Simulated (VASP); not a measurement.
VASP ran on this input.

**KPOINTS**
```
Automatic mesh
0
Gamma
10 10 5
0 0 0
```

**INCAR**
```
SYSTEM = Cd
PREC = Accurate
ENCUT = 400
EDIFF = 1E-6
NELM = 40
ALGO = Normal
LREAL = .FALSE.
LASPH = .TRUE.
ISMEAR = 1
SIGMA = 0.1
GGA = PE
LMAXMIX = 4
LWAVE = .FALSE.
LCHARG = .FALSE.
ISIF = 2
```

### POSCAR
```
Cd
1
    1.5198000000    -2.6323710000     0.0000000000
    1.5198000000     2.6323710000     0.0000000000
    0.0000000000     0.0000000000     5.7324000000
Cd
3
Direct
  0.3333330000   0.6666670000   0.2500000000
  0.6666670000   0.3333330000   0.7500000000
  0.6866670000   0.3533330000   0.7700000000
```

POTCAR, in this order: Cd (PBE.64 set). Program: vasp_std.

The resulting files:

### standard output
```
 POSCAR found type information on POSCAR Cd
 POSCAR found :  1 types and       3 ions
 Reading from existing POTCAR
 Reading from existing POTCAR
 LDA part: xc-table for (Slater+PW92), standard interpolation

 -----------------------------------------------------------------------------
|                                                                             |
|           W    W    AA    RRRRR   N    N  II  N    N   GGGG   !!!           |
|           W    W   A  A   R    R  NN   N  II  NN   N  G    G  !!!           |
|           W    W  A    A  R    R  N N  N  II  N N  N  G       !!!           |
|           W WW W  AAAAAA  RRRRR   N  N N  II  N  N N  G  GGG   !            |
|           WW  WW  A    A  R   R   N   NN  II  N   NN  G    G                |
|           W    W  A    A  R    R  N    N  II  N    N   GGGG   !!!           |
|                                                                             |
|     The distance between some ions is very small. Please check the          |
|     nearest-neighbor list in the OUTCAR file.                               |
|     I HOPE YOU KNOW WHAT YOU ARE DOING!                                     |
|                                                                             |
 -----------------------------------------------------------------------------

 POSCAR, INCAR and KPOINTS ok, starting setup
 WAVECAR not read
 entering main loop
       N       E                     dE             d eps       ncg     rms          rms(c)

 -----------------------------------------------------------------------------
|                                                                             |
|     EEEEEEE  RRRRRR   RRRRRR   OOOOOOO  RRRRRR      ###     ###     ###     |
|     E        R     R  R     R  O     O  R     R     ###     ###     ###     |
|     E        R     R  R     R  O     O  R     R     ###     ###     ###     |
|     EEEEE    RRRRRR   RRRRRR   O     O  RRRRRR       #       #       #      |
|     E        R   R    R   R    O     O  R   R                               |
|     E        R    R   R    R   O     O  R    R      ###     ###     ###     |
|     EEEEEEE  R     R  R     R  OOOOOOO  R     R     ###     ###     ###     |
|                                                                             |
|     EDDAV: Call to ZHEGV failed. Returncode = 9 2 16                        |
|                                                                             |
|       ---->  I REFUSE TO CONTINUE WITH THIS SICK JOB ... BYE!!! <----       |
|                                                                             |
 -----------------------------------------------------------------------------
```

Task: From input and log, find the fault in this run and mend it.

Result: The cause: one atom is typed twice, on or next to the same site. VASP stops with an error: EDDAV: Call to ZHEGV failed. Returncode = 9 2 16 ----> I REFUSE TO CONTINUE WITH THIS SICK JOB ... BYE!!! <---- To mend it, correct POSCAR.
### POSCAR
```
Cd
1
    1.5198000000    -2.6323710000     0.0000000000
    1.5198000000     2.6323710000     0.0000000000
    0.0000000000     0.0000000000     5.7324000000
Cd
2
Direct
  0.3333330000   0.6666670000   0.2500000000
  0.6666670000   0.3333330000   0.7500000000
```
The mended run (PBE GGA, plane waves, VASP's PBE PAW potentials (set 64)) converges, and its OSZICAR ends with
```
   1 F= -.15027811E+01 E0= -.15026621E+01  d E =-.357126E-03
```

The compound is Cd in the hcp structure. The cell was not relaxed at this level, atoms are displaced from their ideal sites.
